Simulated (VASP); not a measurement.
# Si (I4_1/amd) in VASP: further runs

Runs on Si. Level: PBE. Tasks: relaxation of the atoms.

Everything below comes from runs of VASP 6.6.1. Logs are shortened: lines on timing, memory, paths and dates and some standing lists are left out, and cuts for length are marked.

### Step 1. The cell of the first run

It takes space group I4_1/amd (No. 141, tetragonal). The conventional cell has a = 3.945 Å, b = 3.945 Å, c = 5.390 Å, α = 90.00°, β = 90.00°, γ = 90.00°. Si (site symmetry -4m2) has 4 Si at 2.39 Å within 3.2 Å.

### Step 2. Relaxation of the atoms, PBE (strained cell)

INCAR reads:

```
SYSTEM = Si
ALGO = Normal
EDIFF = 1E-7
EDIFFG = -0.002
ENCUT = 450
GGA = PE
GGA_COMPAT = .FALSE.
IBRION = 2
ISIF = 2
ISMEAR = 0
LASPH = .TRUE.
LCHARG = .FALSE.
LREAL = .FALSE.
LWAVE = .FALSE.
NELM = 120
NELMIN = 4
NSW = 60
PREC = Accurate
SIGMA = 0.02
```

KPOINTS reads:

```
k-points
0
G
  8 8 8
  0 0 0
```

POSCAR reads:

```
Si
1.0
    0.0000000000      2.7898653532      2.6951006795
    2.7898653532      0.0000000000      2.6951006795
    2.7898653532      2.7898653532      0.0000000000
Si
2
Direct
    0.0000000000      0.0000000000      0.0000000000
    0.2500000000      0.2500000000      0.2500000000
```

Potentials or basis: VASP PAW PBE potentials, release 64 (Si).

Run with:

```sh
$ cat potpaw_PBE.64/Si/POTCAR > POTCAR
$ mpirun -np 1 vasp_std > vasp.out
```

OUTCAR:

```text
SYSTEM = Si
   EDIFF = 1E-7
   EDIFFG = -0.002
   ENCUT = 450
   GGA = PE
   IBRION = 2
   ISIF = 2
   ISMEAR = 0
   LASPH = .TRUE.
   LREAL = .FALSE.
   NELM = 120
   NELMIN = 4
   NSW = 60
   PREC = Accurate

 ion  position               nearest neighbor table
   1  0.000  0.000  0.000-   2 2.39   2 2.39   2 2.39   2 2.39
   2  0.250  0.250  0.250-   1 2.39   1 2.39   1 2.39   1 2.39

  LATTYP: Found a body centered tetragonal cell.
 ALAT       =     3.9454654197
 C/A-ratio  =     1.3661763026

  Lattice vectors:

 A1 = (   0.0000000000,  -2.7898653532,  -2.6951006795)
 A2 = (   0.0000000000,   2.7898653532,  -2.6951006795)
 A3 = (   2.7898653532,   0.0000000000,   2.6951006795)

Analysis of symmetry for initial positions (statically):
=====================================================================
 Subroutine PRICEL returns:
 Original cell was already a primitive cell.

 Routine SETGRP: Setting up the symmetry group for a
 body centered tetragonal supercell.

 Subroutine GETGRP returns: Found 16 space group operations
 (whereof  8 operations were pure point group operations)
 out of a pool of 16 trial point group operations.

The static configuration has the point symmetry D_2d.
 The point group associated with its full space group is D_4h.

Analysis of symmetry for dynamics (positions and initial velocities):
=====================================================================
 Subroutine PRICEL returns:
 Original cell was already a primitive cell.

 Routine SETGRP: Setting up the symmetry group for a
 body centered tetragonal supercell.

 Subroutine GETGRP returns: Found 16 space group operations
 (whereof  8 operations were pure point group operations)
 out of a pool of 16 trial point group operations.

The dynamic configuration has the point symmetry D_2d.
 The point group associated with its full space group is D_4h.

 Subroutine INISYM returns: Found 16 space group operations
 (whereof  8 operations are pure point group operations),
 and found     1 'primitive' translations

----------------------------------------------------------------------------------------

                                     Primitive cell

  volume of cell :      41.9538

  direct lattice vectors                    reciprocal lattice vectors
     0.000000000  2.789865353  2.695100679    -0.179220119  0.179220119  0.185521826
     2.789865353  0.000000000  2.695100679     0.179220119 -0.179220119  0.185521826
     2.789865353  2.789865353  0.000000000     0.179220119  0.179220119 -0.185521826

  length of vectors
     3.879035494  3.879035494  3.945465420     0.314098790  0.314098790  0.314098790

  position of ions in fractional coordinates (direct lattice)
     0.000000000  0.000000000  0.000000000
     0.250000000  0.250000000  0.250000000

  ion indices of the primitive-cell ions
   primitive index   ion index
                 1           1
                 2           2

----------------------------------------------------------------------------------------

 KPOINTS: k-points

Automatic generation of k-mesh.
 Grid dimensions read from file:
 generate k-points for:    8    8    8

 Generating k-lattice:

  Cartesian coordinates                     Fractional coordinates (reciprocal lattice)
    -0.022402515  0.022402515  0.023190228     0.125000000  0.000000000  0.000000000
     0.022402515 -0.022402515  0.023190228     0.000000000  0.125000000  0.000000000
     0.022402515  0.022402515 -0.023190228     0.000000000  0.000000000  0.125000000

  Length of vectors
     0.039262349  0.039262349  0.039262349

  Shift w.r.t. Gamma in fractional coordinates (k-lattice)
     0.000000000  0.000000000  0.000000000

 Subroutine IBZKPT returns following result:
 ===========================================

 Found     59 irreducible k-points:

 Following reciprocal coordinates:
            Coordinates               Weight
  0.000000  0.000000  0.000000      1.000000
  0.125000  0.000000  0.000000      8.000000
  0.250000  0.000000  0.000000      8.000000
  0.375000 -0.000000  0.000000      8.000000
  0.500000  0.000000  0.000000      4.000000
  0.125000  0.125000  0.000000      2.000000
[... 16 lines left out ...]
  0.250000  0.000000  0.125000     16.000000
  0.375000 -0.000000  0.125000     16.000000
 [... further k-points ...]
   k-points           NKPTS =     59   k-points in BZ     NKDIM =     59   number of bands    NBANDS=      8
   number of dos      NEDOS =    301   number of ions     NIONS =      2
   total plane-waves  NPLWV =  21952
   dimension x,y,z NGX =    28 NGY =   28 NGZ =   28
   dimension x,y,z NGXF=    56 NGYF=   56 NGZF=   56
   ions per type =               2
   NGX,Y,Z   is equivalent  to a cutoff of  12.00, 12.00, 11.80 a.u.
   NGXF,Y,Z  is equivalent  to a cutoff of  24.00, 24.00, 23.60 a.u.
 SYSTEM =  Si
   PREC   = accura    normal or accurate (medium, high low for compatibility)
   ISTART =      0    job   : 0-new  1-cont  2-samecut
   ICHARG =      2    charge: 1-file 2-atom 10-const
   ISPIN  =      1    spin polarized calculation?
   LNONCOLLINEAR =      F non collinear calculations
   LSORBIT =      F    spin-orbit coupling
   LASPH  =      T    aspherical Exc in radial PAW
   ENCUT  =  450.0 eV  33.07 Ry    5.75 a.u.   6.71  6.71  6.82*2*pi/ulx,y,z
   NELM   =    120;   NELMIN=  4; NELMDL= -5     # of ELM steps
   EDIFF  = 0.1E-06   stopping-criterion for ELM
   LREAL  =      F    real-space projection
   EDIFFG = -.2E-02   stopping-criterion for IOM
   NSW    =     60    number of steps for IOM
   IBRION =      2    ionic relax: 0-MD 1-quasi-New 2-CG
   NFREE  =      1    steps in history (QN), initial steepest desc. (CG)
   ISIF   =      2    stress and relaxation
   ISYM   =      2    0-nonsym 1-usesym 2-fastsym
   POTIM  = 0.5000    time-step for ionic-motion
   TEBEG  =    0.0;   TEEND  =   0.0 temperature during run
   PSTRESS=    0.0 pullay stress
   NELECT =       8.0000    total number of electrons
   NUPDOWN=      -1.0000    fix difference up-down
   EMIN   =  10.00;   EMAX   =-10.00  energy-range for DOS
   EFERMI =   0.00;   METHOD = LEGACY
   ISMEAR =     0;   SIGMA  =   0.02  broadening in eV -4-tet -1-fermi 0-gaus
   EFERMI_NEDOS =   21; number of points for ismear=-14 and -15
   IALGO  =     38    algorithm
   IMIX   =      4    mixing-type and parameters
     AMIX     =   0.40;   BMIX     =  1.00
     AMIX_MAG =   1.60;   BMIX_MAG =  1.00
  volume/ion in A,a.u.               =      20.98       141.56
  Fermi-wavevector in a.u.,A,eV,Ry     =   0.942282  1.780655 12.080556  0.887896
  Thomas-Fermi vector in A             =   2.069876
   LORBIT       =      0    0 simple, 1 ext, 2 COOP (PROOUT), +10 PAW based schemes
   GGA     = PE    functional components
   LHFCALC =     F    Hartree Fock is set to
   AEXX    =    0.0000 exact exchange contribution
   IVDW    =     0    specifies the selected vdW correction
   LEPSILON=     F    determine dielectric tensor
   LRPA    =     F    only Hartree local field effects (RPA)
 conjugate gradient relaxation of ions
 non-spin polarized calculation
 Gauss-broadening in eV      SIGMA  =   0.02
  energy-cutoff  :      450.00
  volume of cell :       41.95
 maximum number of plane-waves:       925
   NGX = 13   NGY = 13   NGZ = 13

 number of electron       8.0000000 magnetization

 Free energy of the ion-electron system (eV)
  ---------------------------------------------------
  ext. energy  EPLUGINS =         0.00000000
  ---------------------------------------------------
  free energy    TOTEN  =       -10.82912936 eV

  energy without entropy =      -10.82912936  energy(sigma->0) =      -10.82912936

 E-fermi :   5.6419     XC(G=0):  -9.2279

 val. band max:        5.5202583452   @ k =   0.0000   0.0000   0.0000
 cond. band min:       5.8544041928   @ k =   0.3750   0.3750   0.0000
 fundamental gap:      0.3341458476
 Fermi energy:         5.6418619510

 k-point     1 :       0.0000    0.0000    0.0000
  band No.  band energies     occupation
      1      -6.2762      2.00000
      2       5.2913      2.00000
      3       5.2913      2.00000
      4       5.5203      2.00000
      5       7.8297      0.00000
      6       7.9604      0.00000
      7       7.9604      0.00000
      8       8.1963      0.00000

 k-point     2 :       0.1250    0.0000    0.0000
  band No.  band energies     occupation
      1      -6.0801      2.00000
      2       3.7776      2.00000
      3       5.0023      2.00000
      4       5.1864      2.00000
      5       7.7087      0.00000
      6       8.2971      0.00000
      7       8.3543      0.00000
      8       9.6794      0.00000

 k-point     3 :       0.2500    0.0000    0.0000
  band No.  band energies     occupation
      1      -5.5088      2.00000
      2       1.5245      2.00000
      3       4.5202      2.00000
      4       4.7579      2.00000
      5       7.2119      0.00000
      6       8.7948      0.00000
      7       8.8865      0.00000
      8      11.8869      0.00000

 k-point     4 :       0.3750   -0.0000    0.0000
  band No.  band energies     occupation
      1      -4.6568      2.00000
      2      -0.4168      2.00000
      3       4.1778      2.00000
      4       4.4636      2.00000
      5       6.8386      0.00000
      6       8.7101      0.00000
      7       8.9601      0.00000
      8      13.1518      0.00000

 k-point     5 :       0.5000    0.0000    0.0000
  band No.  band energies     occupation
      1      -4.0589      2.00000
      2      -1.3863      2.00000
      3       4.0590      2.00000
      4       4.3636      2.00000
      5       6.7066      0.00000
      6       8.6022      0.00000
      7       8.8891      0.00000
      8      13.0454      0.00000

 k-point     6 :       0.1250    0.1250    0.0000
  band No.  band energies     occupation
      1      -6.0035      2.00000
      2       4.1164      2.00000
      3       4.5123      2.00000
      4       4.5123      2.00000
      5       7.2577      0.00000
      6       9.0426      0.00000
      7       9.0426      0.00000
      8       9.3534      0.00000

 k-point     7 :       0.2500    0.1250    0.0000
  band No.  band energies     occupation
      1      -5.5439      2.00000
      2       2.1911      2.00000
      3       3.9991      2.00000
      4       4.2104      2.00000
      5       7.3451      0.00000
      6       8.9020      0.00000
      7       9.7330      0.00000
      8      10.1874      0.00000
[... 133 lines left out ...]
 k-point    20 :      -0.3750    0.3750    0.0000
  band No.  band energies     occupation
      1      -2.6806      2.00000
      2      -1.6129      2.00000
      3       1.3008      2.00000
      4       2.8784      2.00000
      5       6.4485      0.00000
      6       9.1650      0.00000
      7      12.6059      0.00000
      8      13.2591      0.00000

 k-point    21 :       0.5000    0.5000    0.0000
  band No.  band energies     occupation
      1      -2.1726      2.00000
      2      -2.1726      2.00000
      3       2.4749      2.00000
      4       2.4749      2.00000
      5       5.9908      0.00000
      6       5.9908      0.00000
      7      15.0547      0.00000
      8      15.0547      0.00000

 k-point    22 :       0.1250    0.0000    0.1250
  band No.  band energies     occupation
      1      -6.0191      2.00000
      2       3.9194      2.00000
      3       4.5789      2.00000
      4       4.7253      2.00000
      5       7.4519      0.00000
      6       8.8456      0.00000
      7       9.1067      0.00000
      8       9.3429      0.00000

 k-point    23 :       0.2500    0.0000    0.1250
  band No.  band energies     occupation
      1      -5.5740      2.00000
      2       2.1660      2.00000
      3       4.0836      2.00000
      4       4.2277      2.00000
      5       7.5839      0.00000
      6       8.8355      0.00000
      7       9.7607      0.00000
      8      10.0464      0.00000

 k-point    24 :       0.3750   -0.0000    0.1250
  band No.  band energies     occupation
      1      -4.7980      2.00000
      2       0.2099      2.00000
      3       3.5074      2.00000
      4       3.9402      2.00000
      5       7.6220      0.00000
      6       8.7883      0.00000
      7       9.8570      0.00000
      8      10.8535      0.00000

 [... further k-points ...]

------------------------ aborting loop because EDIFF is reached ----------------------------------------

  FORCE on cell =-STRESS in cart. coord.  units (eV):
  Direction    XX          YY          ZZ          XY          YZ          ZX
  --------------------------------------------------------------------------------------
  -------------------------------------------------------------------------------------
  Total       -0.8498829     -0.8498829     -0.0274520      0.0000000      0.0000000     -0.0000000
  in kB      -32.4562381    -32.4562381     -1.0483673      0.0000000      0.0000000     -0.0000000
  external PRESSURE =     -21.9869478 kB  Pullay stress =       0.0000000 kB

 VOLUME and BASIS-vectors are now :
 -----------------------------------------------------------------------------
  energy-cutoff  :      450.00
  volume of cell :       41.95
      direct lattice vectors                 reciprocal lattice vectors
     0.000000000  2.789865353  2.695100679    -0.179220119  0.179220119  0.185521826
     2.789865353  0.000000000  2.695100679     0.179220119 -0.179220119  0.185521826
     2.789865353  2.789865353  0.000000000     0.179220119  0.179220119 -0.185521826

 POSITION                                       TOTAL-FORCE (eV/Angst)
 -----------------------------------------------------------------------------------
      0.00000      0.00000      0.00000        -0.000000     -0.000000      0.000000
      1.39493      1.39493      1.34755         0.000000      0.000000      0.000000
 -----------------------------------------------------------------------------------
    total drift:                                0.000000      0.000000     -0.000000

  FREE ENERGIE OF THE ION-ELECTRON SYSTEM (eV)
  ---------------------------------------------------
  free  energy   TOTEN  =       -10.8291293635 eV

  energy  without entropy=      -10.8291293635  energy(sigma->0) =      -10.82912936

 reached required accuracy - stopping structural energy minimisation
```

Run time: 24 s. Hardware: 1 thread of Intel Xeon 8259CL, shared host; peak memory 0.15 GiB.

What came out:

```
Free energy             : -10.8291 eV
Pressure after relaxing : -2.2 GPa
Band gap on the k mesh  : 0.33 eV, indirect (least direct gap 2.31 eV)
```

Final structure:
```
Si
1.0
     0.00000    2.78987    2.69510
     2.78987    0.00000    2.69510
     2.78987    2.78987    0.00000
Si
2
Direct
  0.00000 0.00000 0.00000
  0.25000 0.25000 0.25000
```

Caveat: the cell differs from its parent crystal (strained cell); the relaxation stopped at its first step, so nothing moved.

### Step 3. Relaxation of the atoms, PBE (strained cell)

INCAR reads:

```
SYSTEM = Si
PREC     = Accurate       ! precision mode
ENCUT    = 450            ! plane-wave cutoff, eV
EDIFF    = 1E-7           ! SCF threshold, eV
ISMEAR   = 0              ! smearing method
SIGMA    = 0.02           ! smearing width, eV
LREAL    = .False.        ! projectors in reciprocal space
LASPH    = .True.         ! aspherical terms in the spheres
NELM     = 120            ! most SCF steps
ALGO     = Normal         ! electronic algorithm
ISIF     = 2              ! what is computed and relaxed
LWAVE    = .False.        ! write WAVECAR
LCHARG   = .False.        ! write CHGCAR
GGA      = PE             ! functional
IBRION   = 2              ! ionic algorithm
NSW      = 60             ! ionic steps
EDIFFG   = -0.002         ! ionic threshold
GGA_COMPAT= .False.      
NELMIN   = 4
```

KPOINTS reads:

```
regular mesh
0
Gamma
  8 8 8
  0 0 0
```

POSCAR reads:

```
Si
1.0
    0.0000000000      2.7898653532      2.6943976892
    2.7898653532      0.0000000000      2.6943976892
    2.7898653532      2.7898653532      0.0000000000
Si
2
Direct
    0.0000000000      0.0000000000      0.0000000000
    0.2500000000      0.2500000000      0.2500000000
```

Potentials or basis: VASP PAW PBE potentials, release 64 (Si).

Run with:

```sh
$ cat potpaw_PBE.64/Si/POTCAR > POTCAR
$ mpirun -np 1 vasp_std > vasp.out
```

Run time: 25 s. Hardware: 1 thread of Intel Xeon 8259CL, shared host; peak memory 0.15 GiB.

It converged, with:

```
Free energy             : -10.8291 eV
Pressure after relaxing : -2.2 GPa
Band gap on the k mesh  : 0.33 eV, indirect (least direct gap 2.31 eV)
```

Stress tensor (GPa, compression positive):
```
-3.23  0.00  0.00
 0.00 -3.23  0.00
 0.00  0.00 -0.07
```

Final structure:
```
CELL_PARAMETERS angstrom
0.00000 2.78987 2.69440
2.78987 0.00000 2.69440
2.78987 2.78987 0.00000
ATOMIC_POSITIONS crystal
Si 0.00000 0.00000 0.00000
Si 0.25000 0.25000 0.25000
```

Levels at points of the mesh, in eV from the valence-band top:
| k point | band 1 | band 2 | band 3 | band 4 | band 5 | band 6 | band 7 | band 8 |
| --- | --- | --- | --- | --- | --- | --- | --- | --- |
| (0.00, 0.00, 0.00) | -11.80 | -0.23 | -0.23 | 0.00 | 2.31 | 2.44 | 2.44 | 2.68 |
| (0.50, 0.00, 0.00) | -9.58 | -6.91 | -1.46 | -1.16 | 1.19 | 3.08 | 3.37 | 7.52 |
| (0.50, 0.50, 0.00) | -7.69 | -7.69 | -3.05 | -3.05 | 0.47 | 0.47 | 9.54 | 9.54 |
| (0.50, 0.00, 0.50) | -7.88 | -7.88 | -2.80 | -2.80 | 0.74 | 0.74 | 9.43 | 9.43 |

Caveat: the cell differs from its parent crystal (strained cell); the relaxation stopped at its first step, so nothing moved. A k mesh can miss the band edges.
